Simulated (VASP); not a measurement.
These are PBE GGA, VASP's PBE PAW potentials (set 64) (plane waves; VASP) values and carry that method's errors.

VASP ran on this input.

**INCAR**
```
# general
SYSTEM  = SnTe
PREC    = Accurate
ENCUT   = 300
LREAL   = .False.
LASPH   = .True.

# electronic loop
EDIFF   = 1E-6
NELM    = 100   # most electronic steps
ALGO    = Normal   # blocked Davidson
LMAXMIX = 4   # l cut-off of mixed one-centre charges

# smearing
ISMEAR  = -1
SIGMA   = 0.1   # width (eV)

# functional
GGA     = PE

# ions
ISIF    = 2

# output
LWAVE   = .False.
LCHARG  = .False.
```

POSCAR:
```
SnTe
1.0
  4.6596440000   0.0000000000   0.0000000000
 -2.3298230000   4.0353700000   0.0000000000
  0.0000000000   0.0000000000  14.0000000000
Sn Te
1 1
Cartesian
  2.3298239965   1.3451219882   7.0000000000
 -0.0000029965   2.6902480118   7.0000000000
```

File KPOINTS:
```
Automatic mesh
0
G
 8 8 1
0 0 0
```

POTCAR, in this order: Sn_d Te (PBE.64 set). Program: vasp_std.

The cell holds a wide vacuum, so values per volume refer to the whole cell. Unless said otherwise, spin-orbit coupling is left out, though it shifts the bands of the heavy elements here.

Estimate the energy per atom (σ→0), band gap (on the k-mesh).

```
Item                                                         Value
------------------------  ----------------------------------------
energy per atom (σ→0)                               -2.849 eV/atom
band gap (on the k-mesh)  none (metal, semimetal or under 0.01 eV)
```

**OSZICAR**
```
...
DAV:  18    -0.572398250887E+01   -0.99266E-04   -0.27008E-04   328   0.115E-01    0.123E-01
DAV:  19    -0.572406104093E+01   -0.78532E-04   -0.57291E-05   324   0.593E-02    0.277E-02
DAV:  20    -0.572413511101E+01   -0.74070E-04   -0.85689E-06   304   0.199E-02    0.547E-02
DAV:  21    -0.572416651933E+01   -0.31408E-04   -0.73292E-06   316   0.225E-02    0.139E-02
DAV:  22    -0.572418726115E+01   -0.20742E-04   -0.13145E-06   238   0.649E-03    0.265E-02
DAV:  23    -0.572419296434E+01   -0.57032E-05   -0.48753E-07   242   0.544E-03    0.116E-02
DAV:  24    -0.572419376698E+01   -0.80264E-06   -0.32646E-07   218   0.383E-03
   1 F= -.57241938E+01 E0= -.56975863E+01  d E =-.532150E-01
```

The cell is a hypothetical, perfectly flat honeycomb sheet of SnTe with vacuum. Its generated lattice was scaled by 0.98 and nothing was relaxed, so the missing gap belongs to this flat sheet, not to bulk SnTe or a buckled layer.
